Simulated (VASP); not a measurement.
# LaBi (zincblende type) (F-43m) in VASP: notebook, part 2 of 2

VASP 6.6.1.

### 3 Single point, PBEsol (25.26 Å³/atom)

This run uses another cell than the first one, of 25.26 Å³/atom.

INCAR

```
ALGO = Normal ; EDIFF = 1E-6
ENCUT = 500 ; GGA = PS
GGA_COMPAT = F ; ISIF = 2
ISMEAR = -1 ; LASPH = T
LCHARG = F ; LMAXMIX = 6
LREAL = F ; LWAVE = F
NBANDS = 20 ; NELM = 200
PREC = Accurate ; SIGMA = 0.1
```

KPOINTS

```
k-points
0
Gamma
  11 11 11
```

POSCAR

```
LaBi
1.0
    0.0000000000      2.9339343476      2.9339343476
    2.9339343476      0.0000000000      2.9339343476
    2.9339343476      2.9339343476      0.0000000000
La Bi
1 1
Direct
    0.0000000000      0.0000000000      0.0000000000
    0.2500000000      0.2500000000      0.2500000000
```

Potentials or basis: VASP PAW PBE potentials, release 64 (La, Bi_d).

Started as:

```console
> cat potpaw_PBE.64/La/POTCAR potpaw_PBE.64/Bi_d/POTCAR > POTCAR
> mpirun -np 1 vasp_std > vasp.out
```

OUTCAR:

```text
EDIFF = 1E-6
   ENCUT = 500
   GGA = PS
   ISIF = 2
   ISMEAR = -1
   LASPH = T
   LREAL = F
   NELM = 200
   PREC = Accurate

 ion  position               nearest neighbor table
   1  0.000  0.000  0.000-   2 2.54   2 2.54   2 2.54   2 2.54
   2  0.250  0.250  0.250-   1 2.54   1 2.54   1 2.54   1 2.54

  LATTYP: Found a face centered cubic cell.
 ALAT       =     5.8678686952

  Lattice vectors:

 A1 = (   0.0000000000,   2.9339343476,   2.9339343476)
 A2 = (   2.9339343476,   0.0000000000,   2.9339343476)
 A3 = (   2.9339343476,   2.9339343476,   0.0000000000)

Analysis of symmetry for initial positions (statically):
=====================================================================
 Subroutine PRICEL returns:
 Original cell was already a primitive cell.

 Routine SETGRP: Setting up the symmetry group for a
 face centered cubic supercell.

 Subroutine GETGRP returns: Found 24 space group operations
 (whereof 24 operations were pure point group operations)
 out of a pool of 48 trial point group operations.

The static configuration has the point symmetry T_d .

Analysis of symmetry for dynamics (positions and initial velocities):
=====================================================================
 Subroutine PRICEL returns:
 Original cell was already a primitive cell.

 Routine SETGRP: Setting up the symmetry group for a
 face centered cubic supercell.

 Subroutine GETGRP returns: Found 24 space group operations
 (whereof 24 operations were pure point group operations)
 out of a pool of 48 trial point group operations.

The dynamic configuration has the point symmetry T_d .

 Subroutine INISYM returns: Found 24 space group operations
 (whereof 24 operations are pure point group operations),
 and found     1 'primitive' translations

----------------------------------------------------------------------------------------

                                     Primitive cell

  volume of cell :      50.5104

  direct lattice vectors                    reciprocal lattice vectors
     0.000000000  2.933934348  2.933934348    -0.170419628  0.170419628  0.170419628
     2.933934348  0.000000000  2.933934348     0.170419628 -0.170419628  0.170419628
     2.933934348  2.933934348  0.000000000     0.170419628  0.170419628 -0.170419628

  length of vectors
     4.149209745  4.149209745  4.149209745     0.295175454  0.295175454  0.295175454

  position of ions in fractional coordinates (direct lattice)
     0.000000000  0.000000000  0.000000000
     0.250000000  0.250000000  0.250000000

  ion indices of the primitive-cell ions
   primitive index   ion index
                 1           1
                 2           2

----------------------------------------------------------------------------------------

 KPOINTS: k-points

Automatic generation of k-mesh.
 Grid dimensions read from file:
 generate k-points for:   11   11   11

 Generating k-lattice:

  Cartesian coordinates                     Fractional coordinates (reciprocal lattice)
    -0.015492693  0.015492693  0.015492693     0.090909091  0.000000000  0.000000000
     0.015492693 -0.015492693  0.015492693     0.000000000  0.090909091  0.000000000
     0.015492693  0.015492693 -0.015492693     0.000000000  0.000000000  0.090909091

  Length of vectors
     0.026834132  0.026834132  0.026834132

  Shift w.r.t. Gamma in fractional coordinates (k-lattice)
     0.000000000  0.000000000  0.000000000

 Subroutine IBZKPT returns following result:
 ===========================================

 Found     56 irreducible k-points:

 Following reciprocal coordinates:
            Coordinates               Weight
  0.000000  0.000000  0.000000      1.000000
  0.090909  0.000000  0.000000      8.000000
  0.181818  0.000000  0.000000      8.000000
  0.272727  0.000000  0.000000      8.000000
  0.363636  0.000000  0.000000      8.000000
  0.454545  0.000000  0.000000      8.000000
[... 16 lines left out ...]
 -0.272727  0.181818  0.000000     24.000000
 -0.181818  0.181818  0.000000     12.000000
 [... further k-points ...]
   k-points           NKPTS =     56   k-points in BZ     NKDIM =     56   number of bands    NBANDS=     20
   number of dos      NEDOS =    301   number of ions     NIONS =      2
   total plane-waves  NPLWV =  27000
   dimension x,y,z NGX =    30 NGY =   30 NGZ =   30
   dimension x,y,z NGXF=    60 NGYF=   60 NGZF=   60
   ions per type =               1   1
   NGX,Y,Z   is equivalent  to a cutoff of  12.02, 12.02, 12.02 a.u.
   NGXF,Y,Z  is equivalent  to a cutoff of  24.04, 24.04, 24.04 a.u.
 SYSTEM =  unknown system
   PREC   = accura    normal or accurate (medium, high low for compatibility)
   ISTART =      0    job   : 0-new  1-cont  2-samecut
   ICHARG =      2    charge: 1-file 2-atom 10-const
   ISPIN  =      1    spin polarized calculation?
   LNONCOLLINEAR =      F non collinear calculations
   LSORBIT =      F    spin-orbit coupling
   LASPH  =      T    aspherical Exc in radial PAW
   ENCUT  =  500.0 eV  36.75 Ry    6.06 a.u.   7.56  7.56  7.56*2*pi/ulx,y,z
   NELM   =    200;   NELMIN=  2; NELMDL= -5     # of ELM steps
   EDIFF  = 0.1E-05   stopping-criterion for ELM
   LREAL  =      F    real-space projection
   EDIFFG = 0.1E-04   stopping-criterion for IOM
   NSW    =      0    number of steps for IOM
   IBRION =     -1    ionic relax: 0-MD 1-quasi-New 2-CG
   NFREE  =      0    steps in history (QN), initial steepest desc. (CG)
   ISIF   =      2    stress and relaxation
   ISYM   =      2    0-nonsym 1-usesym 2-fastsym
   POTIM  = 0.5000    time-step for ionic-motion
   TEBEG  =    0.0;   TEEND  =   0.0 temperature during run
   PSTRESS=    0.0 pullay stress
   NELECT =      26.0000    total number of electrons
   NUPDOWN=      -1.0000    fix difference up-down
   EMIN   =  10.00;   EMAX   =-10.00  energy-range for DOS
   EFERMI =   0.00;   METHOD = LEGACY
   ISMEAR =    -1;   SIGMA  =   0.10  broadening in eV -4-tet -1-fermi 0-gaus
   EFERMI_NEDOS =   21; number of points for ismear=-14 and -15
   IALGO  =     38    algorithm
   IMIX   =      4    mixing-type and parameters
     AMIX     =   0.40;   BMIX     =  1.00
     AMIX_MAG =   1.60;   BMIX_MAG =  1.00
  volume/ion in A,a.u.               =      25.26       170.43
  Fermi-wavevector in a.u.,A,eV,Ry     =   1.312015  2.479349 23.420852  1.721384
  Thomas-Fermi vector in A             =   2.442437
   LORBIT       =      0    0 simple, 1 ext, 2 COOP (PROOUT), +10 PAW based schemes
   GGA     = PS    functional components
   LHFCALC =     F    Hartree Fock is set to
   AEXX    =    0.0000 exact exchange contribution
   IVDW    =     0    specifies the selected vdW correction
   LEPSILON=     F    determine dielectric tensor
   LRPA    =     F    only Hartree local field effects (RPA)
 non-spin polarized calculation
  energy-cutoff  :      500.00
  volume of cell :       50.51
 maximum number of plane-waves:      1303
   NGX = 15   NGY = 15   NGZ = 15

 number of electron      26.0000007 magnetization

 Free energy of the ion-electron system (eV)
  ---------------------------------------------------
  ext. energy  EPLUGINS =         0.00000000
  ---------------------------------------------------
  free energy    TOTEN  =        -3.92392859 eV

  energy without entropy =       -3.89845575  energy(sigma->0) =       -3.91119217

 E-fermi :  11.0002     XC(G=0): -11.0743

 val. band max:       10.9777334990   @ k =  -0.4545   0.4545   0.0000
 cond. band min:      11.0319291181   @ k =   0.4545   0.4545   0.0000
 fundamental gap:      0.0541956192
 Fermi energy:        11.0001612852

 k-point     1 :       0.0000    0.0000    0.0000
  band No.  band energies     occupation
      1     -21.5225      2.00000
      2     -12.6735      2.00000
      3     -12.6735      2.00000
      4     -12.6735      2.00000
      5     -12.2082      2.00000
      6     -12.2082      2.00000
[... 12 lines left out ...]
     19      13.5301      0.00000
     20      14.1640      0.00000

 k-point     2 :       0.0909    0.0000    0.0000
  band No.  band energies     occupation
      1     -21.5155      2.00000
      2     -12.6667      2.00000
      3     -12.6667      2.00000
      4     -12.6428      2.00000
      5     -12.2085      2.00000
      6     -12.2085      2.00000
[... 498 lines left out ...]
 k-point    24 :      -0.1818    0.1818    0.0000
  band No.  band energies     occupation
      1     -21.4639      2.00000
      2     -12.6219      2.00000
      3     -12.5937      2.00000
      4     -12.4011      2.00000
      5     -12.2154      2.00000
      6     -12.2030      2.00000
[... 12 lines left out ...]
     19      14.0780      0.00000
     20      14.1683      0.00000

 [... further k-points ...]

------------------------ aborting loop because EDIFF is reached ----------------------------------------

  FORCE on cell =-STRESS in cart. coord.  units (eV):
  Direction    XX          YY          ZZ          XY          YZ          ZX
  --------------------------------------------------------------------------------------
  -------------------------------------------------------------------------------------
  Total       24.7242450     24.7242450     24.7242450      0.0000000     -0.0000000     -0.0000000
  in kB      784.2462506    784.2462506    784.2462506      0.0000000     -0.0000000     -0.0000000
  external PRESSURE =     784.2462506 kB  Pullay stress =       0.0000000 kB

 VOLUME and BASIS-vectors are now :
 -----------------------------------------------------------------------------
  energy-cutoff  :      500.00
  volume of cell :       50.51
      direct lattice vectors                 reciprocal lattice vectors
     0.000000000  2.933934348  2.933934348    -0.170419628  0.170419628  0.170419628
     2.933934348  0.000000000  2.933934348     0.170419628 -0.170419628  0.170419628
     2.933934348  2.933934348  0.000000000     0.170419628  0.170419628 -0.170419628

 POSITION                                       TOTAL-FORCE (eV/Angst)
 -----------------------------------------------------------------------------------
      0.00000      0.00000      0.00000         0.000000      0.000000      0.000000
      1.46697      1.46697      1.46697        -0.000000     -0.000000     -0.000000
 -----------------------------------------------------------------------------------
    total drift:                                0.000000      0.000000      0.000000

  FREE ENERGIE OF THE ION-ELECTRON SYSTEM (eV)
  ---------------------------------------------------
  free  energy   TOTEN  =        -3.9239285880 eV

  energy  without entropy=       -3.8984557496  energy(sigma->0) =       -3.91119217
```

Run time: 39 s. Hardware: 1 thread of Intel Xeon 8481C, shared host; peak memory 0.22 GiB.

Results:

- Free energy: -3.9239 eV
- Pressure: 78.4 GPa
- Band gap on the k mesh: zero (bands 13 and 14 overlap by 0.06 eV)

Caveat: the cell stands under pressure; the PAW data sets were made with another functional, which shifts forces and pressure a little; spin-orbit coupling is left out, which moves the levels of the heavy elements.

The gap in the log of VASP goes by the Fermi energy; the results here count the filled bands.